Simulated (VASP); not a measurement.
All values below come from r2SCAN meta-GGA, VASP's PBE PAW potentials (set 64) (plane waves; VASP 6.6.1).

The input files of a VASP run:

POSCAR:
```
LiCl
1
    0.0000000000     2.4938350582     2.4938350582
    2.4938350582     0.0000000000     2.4938350582
    2.4938350582     2.4938350582     0.0000000000
Li Cl
1 1
Direct
  0.0000000000   0.0000000000   0.0000000000
  0.5000000000   0.5000000000   0.5000000000
```

**KPOINTS**
```
K-points
0
G
  9 9 9
0 0 0
```

**INCAR**
```
! general
SYSTEM   =  LiCl
PREC     =  Accurate
ENCUT    =  520
LREAL    =  F
LASPH    =  T   ! aspherical one-centre terms

! electronic loop
EDIFF    =  1E-7
NELM     =  100
ALGO     =  Normal
LMIXTAU  =  T

! smearing
ISMEAR   =  0   ! Gaussian
SIGMA    =  0.05   ! width (eV)

! functional
METAGGA  =  R2SCAN

! ions
ISIF     =  2   ! forces and stress, cell fixed

! output
LWAVE    =  F
LCHARG   =  F
```

POTCAR, in this order: Li_sv Cl (PBE.64 set). Program: vasp_std.

Output of the run:

**OSZICAR**
```
       N       E                     dE             d eps       ncg     rms          rms(c)
DAV:   1     0.383309885579E+02    0.38331E+02   -0.44559E+03   630   0.105E+03
DAV:   2    -0.125979711138E+02   -0.50929E+02   -0.48952E+02   868   0.172E+02
DAV:   3    -0.145340593553E+02   -0.19361E+01   -0.19327E+01   799   0.384E+01
DAV:   4    -0.145633674674E+02   -0.29308E-01   -0.29282E-01   954   0.500E+00
DAV:   5    -0.145635226868E+02   -0.15522E-03   -0.15522E-03   858   0.371E-01    0.274E+00
DAV:   6    -0.124966590023E+02    0.20669E+01   -0.64018E-01   930   0.789E+00    0.293E+00
DAV:   7    -0.125572768837E+02   -0.60618E-01   -0.23775E-01   801   0.566E+00    0.336E-01
DAV:   8    -0.125916439694E+02   -0.34367E-01   -0.20925E-01   665   0.565E+00    0.951E-01
DAV:   9    -0.124556351560E+02    0.13601E+00   -0.37377E-02   688   0.282E+00    0.898E-01
DAV:  10    -0.125180233160E+02   -0.62388E-01   -0.13504E-02   710   0.183E+00    0.115E-01
DAV:  11    -0.125722006692E+02   -0.54177E-01   -0.20390E-02   630   0.228E+00    0.501E-02
DAV:  12    -0.125702588957E+02    0.19418E-02   -0.22638E-03   772   0.632E-01    0.177E-01
DAV:  13    -0.125720357214E+02   -0.17768E-02   -0.29973E-03   646   0.774E-01    0.553E-02
DAV:  14    -0.125726055910E+02   -0.56987E-03   -0.64969E-04   650   0.385E-01    0.219E-02
DAV:  15    -0.125727146716E+02   -0.10908E-03   -0.75223E-05   675   0.132E-01    0.103E-02
DAV:  16    -0.125727026051E+02    0.12066E-04   -0.29048E-06   819   0.259E-02    0.852E-03
DAV:  17    -0.125727288314E+02   -0.26226E-04   -0.63805E-06   662   0.344E-02    0.125E-03
DAV:  18    -0.125727279343E+02    0.89703E-06   -0.30619E-07   907   0.796E-03    0.160E-03
DAV:  19    -0.125727307560E+02   -0.28217E-05   -0.76137E-08   553   0.346E-03    0.299E-04
DAV:  20    -0.125727308706E+02   -0.11460E-06   -0.60750E-08   655   0.383E-03    0.238E-04
DAV:  21    -0.125727311695E+02   -0.29883E-06   -0.55493E-09   333   0.120E-03    0.160E-04
DAV:  22    -0.125727309570E+02    0.21252E-06   -0.84512E-10   344   0.409E-04    0.103E-04
DAV:  23    -0.125727308275E+02    0.12951E-06   -0.95591E-10   342   0.410E-04    0.117E-05
DAV:  24    -0.125727308926E+02   -0.65156E-07   -0.17928E-10   342   0.192E-04
   1 F= -.12572731E+02 E0= -.12572731E+02  d E =-.821050E-18
```

**OUTCAR**
```
------------------------ aborting loop because EDIFF is reached ----------------------------------------
  FORCE on cell =-STRESS in cart. coord.  units (eV):
  Direction    XX          YY          ZZ          XY          YZ          ZX
  --------------------------------------------------------------------------------------
  Total        0.4972679      0.4972679      0.4972679      0.0000000      0.0000000      0.0000000
  in kB       25.6843046     25.6843046     25.6843046      0.0000000      0.0000000      0.0000000
  external PRESSURE =      25.6843046 kB  Pullay stress =       0.0000000 kB
  volume of cell :       31.02
      direct lattice vectors                 reciprocal lattice vectors
     0.000000000  2.493835058  2.493835058    -0.200494415  0.200494415  0.200494415
     2.493835058  0.000000000  2.493835058     0.200494415 -0.200494415  0.200494415
     2.493835058  2.493835058  0.000000000     0.200494415  0.200494415 -0.200494415
  FREE ENERGIE OF THE ION-ELECTRON SYSTEM (eV)
  ---------------------------------------------------
  free  energy   TOTEN  =       -12.5727308926 eV

  energy  without entropy=      -12.5727308926  energy(sigma->0) =      -12.57273089
```
(Selected blocks of OUTCAR.)

**OUTCAR**
```
 val. band max:        0.8619176198   @ k =   0.0000   0.0000   0.0000

 cond. band min:       8.5471709239   @ k =   0.4444   0.0000   0.0000


 Fermi energy:         1.1492690508

 k-point     1 :       0.0000    0.0000    0.0000
  band No.  band energies     occupation
      1     -43.8524      2.00000
      2     -13.4442      2.00000
      3       0.8619      2.00000
      4       0.8619      2.00000
      5       0.8619      2.00000
      6       8.7414      0.00000
      7      13.5787      0.00000
      8      13.5787      0.00000
      9      13.5787      0.00000

 k-point     2 :       0.1111    0.0000    0.0000
  band No.  band energies     occupation
      1     -43.8518      2.00000
      2     -13.3710      2.00000
      3       0.3920      2.00000
      4       0.8212      2.00000
      5       0.8212      2.00000
      6       9.1112      0.00000
      7      12.9795      0.00000
      8      13.6383      0.00000
      9      13.6385      0.00000

 k-point     3 :       0.2222    0.0000    0.0000
  band No.  band energies     occupation
      1     -43.8505      2.00000
      2     -13.1762      2.00000
      3      -0.6385      2.00000
      4       0.7232      2.00000
      5       0.7232      2.00000
      6       9.3711      0.00000
      7      12.7779      0.00000
      8      12.7784      0.00000
      9      12.9326      0.00000

 k-point     4 :       0.3333    0.0000    0.0000
  band No.  band energies     occupation
      1     -43.8492      2.00000
      2     -12.9355      2.00000
      3      -1.6504      2.00000
      4       0.6192      2.00000
      5       0.6192      2.00000
      6       8.9255      0.00000
      7      11.7935      0.00000
      8      11.7941      0.00000
      9      14.2937      0.00000

 k-point     5 :       0.4444    0.0000    0.0000
  band No.  band energies     occupation
      1     -43.8482      2.00000
      2     -12.7652      2.00000
      3      -2.2583      2.00000
...
```

The compound is LiCl in the rock salt structure. This cell is one point of a volume scan, at 0.94 of the reference volume.
